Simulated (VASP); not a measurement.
Calculation: PBE GGA, VASP's PBE PAW potentials (set 64) (plane waves; VASP).

The input files of a VASP run:

KPOINTS:
```
Automatic mesh
0
gamma
4 10 1
0 0 0
```

### POSCAR
```
Pd(211) slab
1.0
  6.8296890984   0.0000000000   0.0000000000
  0.0000000000   2.7882083665   0.0000000000
  0.0000000000   0.0000000000  24.8634813797
Pd
12
Cart
  4.5839914429   0.6970520916   8.1232931869
  0.0019072754   2.0911562749   8.8192995600
  2.2610229042   0.6970520916   9.5162372669
  4.5300461054   2.0911562749  10.4675707756
  0.0236616600   0.6970520916  11.2284550195
  2.2757437711   2.0911562749  12.0094256246
  4.5539453273   0.6970520916  12.8540557551
  6.8060274384   2.0911562749  13.6350263602
  2.2996429930   0.6970520916  14.3959106041
  4.5686661942   2.0911562749  15.3472441128
  6.8277818230   0.6970520916  16.0441818197
  2.2456976555   2.0911562749  16.7401881928
```

INCAR:
```
# general
SYSTEM   =  Pd(211) slab
PREC     =  Normal
ENCUT    =  400
LREAL    =  .FALSE.
LASPH    =  .TRUE.

# electronic loop
EDIFF    =  1E-5
NELM     =  100
NELMIN   =  4
ALGO     =  Normal
LMAXMIX  =  4

# smearing
ISMEAR   =  1
SIGMA    =  0.1

# functional
GGA      =  PE

# ions
IBRION   =  2
NSW      =  120
ISIF     =  2
EDIFFG   =  -0.03

# output
LWAVE    =  .TRUE.
LCHARG   =  .FALSE.

# other
LDIPOL   =  .TRUE.
IDIPOL   =  3
DIPOL    =  0.5 0.5 0.5
```

POTCAR, in this order: Pd (PBE.64 set). Program: vasp_std.

The run wrote:

File OSZICAR:
```
       N       E                     dE             d eps       ncg     rms          rms(c)
DAV:   1     0.694118616588E+03    0.69412E+03   -0.48099E+04  2608   0.117E+03
DAV:   2    -0.225913388392E+02   -0.71671E+03   -0.67591E+03  3032   0.278E+02
DAV:   3    -0.605195149890E+02   -0.37928E+02   -0.34107E+02  3040   0.582E+01
DAV:   4    -0.619259496925E+02   -0.14064E+01   -0.13634E+01  2968   0.114E+01
DAV:   5    -0.619746102986E+02   -0.48661E-01   -0.48599E-01  3280   0.208E+00    0.214E+01
DAV:   6    -0.596509696332E+02    0.23236E+01   -0.10925E+01  2792   0.147E+01    0.124E+01
DAV:   7    -0.697311194813E+02   -0.10080E+02   -0.38626E+01  3008   0.492E+01    0.278E+01
DAV:   8    -0.622436503870E+02    0.74875E+01   -0.18964E+01  2992   0.240E+01    0.162E+01
DAV:   9    -0.599773892744E+02    0.22663E+01   -0.84116E+00  2920   0.194E+01    0.102E+01
DAV:  10    -0.595224142947E+02    0.45497E+00   -0.52612E+00  2872   0.167E+01    0.779E+00
DAV:  11    -0.592559876023E+02    0.26643E+00   -0.21215E+00  2832   0.101E+01    0.543E+00
DAV:  12    -0.590767001668E+02    0.17929E+00   -0.10176E+00  2824   0.602E+00    0.272E+00
DAV:  13    -0.590379710091E+02    0.38729E-01   -0.24032E-01  2792   0.321E+00    0.188E+00
DAV:  14    -0.590172079985E+02    0.20763E-01   -0.50728E-02  2784   0.175E+00    0.110E+00
DAV:  15    -0.590108292739E+02    0.63787E-02   -0.26455E-02  2864   0.990E-01    0.706E-01
DAV:  16    -0.590083888469E+02    0.24404E-02   -0.16833E-02  2808   0.783E-01    0.354E-01
DAV:  17    -0.590084504492E+02   -0.61602E-04   -0.31118E-03  2912   0.367E-01    0.417E-01
DAV:  18    -0.590073834257E+02    0.10670E-02   -0.54827E-03  2952   0.448E-01    0.143E-01
DAV:  19    -0.590074040336E+02   -0.20608E-04   -0.44164E-04  2744   0.120E-01    0.652E-02
DAV:  20    -0.590076146660E+02   -0.21063E-03   -0.15950E-04  2792   0.696E-02    0.798E-02
DAV:  21    -0.590077859200E+02   -0.17125E-03   -0.14075E-04  2400   0.617E-02    0.213E-02
DAV:  22    -0.590079813504E+02   -0.19543E-03   -0.32647E-05  1928   0.286E-02    0.174E-02
DAV:  23    -0.590081398760E+02   -0.15853E-03   -0.25953E-05  1888   0.207E-02    0.114E-02
DAV:  24    -0.590081909179E+02   -0.51042E-04   -0.59328E-06  1760   0.107E-02    0.662E-03
DAV:  25    -0.590082357474E+02   -0.44829E-04   -0.74641E-06  1800   0.753E-03    0.501E-03
DAV:  26    -0.590082548556E+02   -0.19108E-04   -0.15961E-06  1664   0.490E-03    0.213E-03
DAV:  27    -0.590082775734E+02   -0.22718E-04   -0.10495E-06  1512   0.334E-03    0.320E-03
DAV:  28    -0.590082950016E+02   -0.17428E-04   -0.78294E-07  1520   0.197E-03    0.269E-03
DAV:  29    -0.590083017946E+02   -0.67930E-05   -0.37832E-07  1592   0.188E-03
   1 F= -.59008302E+02 E0= -.59007183E+02  d E =-.590083E+02
       N       E                     dE             d eps       ncg     rms          rms(c)
DAV:   1    -0.590087493481E+02   -0.45435E-03   -0.25333E-01  2592   0.164E+00    0.517E-02
DAV:   2    -0.590091854963E+02   -0.43615E-03   -0.37753E-03  2704   0.277E-01    0.141E-01
DAV:   3    -0.590090687829E+02    0.11671E-03   -0.74777E-04  2784   0.163E-01    0.547E-02
DAV:   4    -0.590090500225E+02    0.18760E-04   -0.10692E-04  2168   0.582E-02    0.353E-02
DAV:   5    -0.590090461335E+02    0.38890E-05   -0.58255E-05  1592   0.459E-02
   2 F= -.59009046E+02 E0= -.59007885E+02  d E =-.744339E-03
       N       E                     dE             d eps       ncg     rms          rms(c)
DAV:   1    -0.590086751359E+02    0.37489E-03   -0.75747E-01  2592   0.283E+00    0.975E-02
DAV:   2    -0.590098542785E+02   -0.11791E-02   -0.11117E-02  2712   0.477E-01    0.209E-01
DAV:   3    -0.590096482608E+02    0.20602E-03   -0.22573E-03  2776   0.283E-01    0.121E-01
DAV:   4    -0.590096176995E+02    0.30561E-04   -0.72506E-04  2824   0.166E-01    0.107E-01
DAV:   5    -0.590095372576E+02    0.80442E-04   -0.32037E-04  2744   0.108E-01    0.478E-02
DAV:   6    -0.590095534847E+02   -0.16227E-04   -0.20534E-04  2712   0.903E-02    0.651E-02
DAV:   7    -0.590095219498E+02    0.31535E-04   -0.18086E-04  2648   0.789E-02    0.208E-02
DAV:   8    -0.590095210520E+02    0.89781E-06   -0.22006E-05  1360   0.364E-02
   3 F= -.59009521E+02 E0= -.59008301E+02  d E =-.121926E-02
       N       E                     dE             d eps       ncg     rms          rms(c)
DAV:   1    -0.590096226389E+02   -0.10069E-03   -0.28483E-01  2592   0.174E+00    0.586E-02
DAV:   2    -0.590101877499E+02   -0.56511E-03   -0.44919E-03  2736   0.310E-01    0.174E-01
DAV:   3    -0.590100007578E+02    0.18699E-03   -0.12733E-03  2760   0.214E-01    0.754E-02
DAV:   4    -0.590099741054E+02    0.26652E-04   -0.13530E-04  2752   0.658E-02    0.424E-02
DAV:   5    -0.590099663598E+02    0.77455E-05   -0.77648E-05  1720   0.547E-02
   4 F= -.59009966E+02 E0= -.59008730E+02  d E =-.445308E-03
```

OUTCAR:
```
------------------------ aborting loop because EDIFF is reached ----------------------------------------
  FORCE on cell =-STRESS in cart. coord.  units (eV):
  Direction    XX          YY          ZZ          XY          YZ          ZX
  --------------------------------------------------------------------------------------
  Total       -4.9760780     -6.4612504     -0.8965538      0.0000000      0.0000000     -0.3863214
  in kB      -16.8387427    -21.8644750     -3.0338831      0.0000000      0.0000000     -1.3072880
  external PRESSURE =     -13.9123669 kB  Pullay stress =       0.0000000 kB
  volume of cell :      473.47
      direct lattice vectors                 reciprocal lattice vectors
     6.829689098  0.000000000  0.000000000     0.146419549  0.000000000  0.000000000
     0.000000000  2.788208367  0.000000000     0.000000000  0.358653253  0.000000000
     0.000000000  0.000000000 24.863481380     0.000000000  0.000000000  0.040219629
 POSITION                                       TOTAL-FORCE (eV/Angst)
 -----------------------------------------------------------------------------------
      4.58479      0.69705      8.12806         0.022792      0.000000      0.012714
      0.00766      2.09116      8.82577         0.015284      0.000000      0.007979
      2.26584      0.69705      9.51862         0.011714      0.000000      0.014001
      4.53609      2.09116     10.46977        -0.004728      0.000000      0.016921
      0.01513      0.69705     11.22914         0.020505      0.000000      0.016382
      2.27719      2.09116     12.00611        -0.003732      0.000000     -0.011453
      4.55250      0.69705     12.85737         0.003732     -0.000000      0.011453
      6.81456      2.09116     13.63434        -0.020505      0.000000     -0.016382
      2.29360      0.69705     14.39371         0.004728      0.000000     -0.016921
      4.56385      2.09116     15.34487        -0.011714      0.000000     -0.014001
      6.82203      0.69705     16.03771        -0.015284     -0.000000     -0.007979
      2.24490      2.09116     16.73542        -0.022792      0.000000     -0.012714
 -----------------------------------------------------------------------------------
    total drift:                                0.000000     -0.000000     -0.000000
  FREE ENERGIE OF THE ION-ELECTRON SYSTEM (eV)
  ---------------------------------------------------
  free  energy   TOTEN  =       -59.0099663598 eV

  energy  without entropy=      -59.0062571446  energy(sigma->0) =      -59.00872995

 reached required accuracy - stopping structural energy minimisation
```
(Selected blocks of OUTCAR.)

**CONTCAR**
```
Pd(211) slab
   1.00000000000000
     6.8296890984000003    0.0000000000000000    0.0000000000000000
     0.0000000000000000    2.7882083665000001    0.0000000000000000
     0.0000000000000000    0.0000000000000000   24.8634813797000014
  Pd
    12
Direct
     0.6713024040386069    0.2500000000000000    0.3269074391594063
     0.0011209542096578    0.7500000000000000    0.3549690848951165
     0.3317626422376211    0.2500000000000000    0.3828351880498690
     0.6641727058523883    0.7500000000000000    0.4210904098022400
     0.0022155240865951    0.2500000000000000    0.4516317145465911
     0.3334256498520472    0.7500000000000000    0.4828812861253070
     0.6665743501479527    0.2500000000000000    0.5171187138746930
     0.9977844759134050    0.7500000000000000    0.5483682854534089
     0.3358272941476116    0.2500000000000000    0.5789095901977600
     0.6682373577623788    0.7500000000000000    0.6171648119501310
     0.9988790457903423    0.2500000000000000    0.6450309151048835
     0.3286975959613931    0.7500000000000000    0.6730925608405938
```

The cell is a thin slab with vacuum, built from Pd (fcc): (211) face.
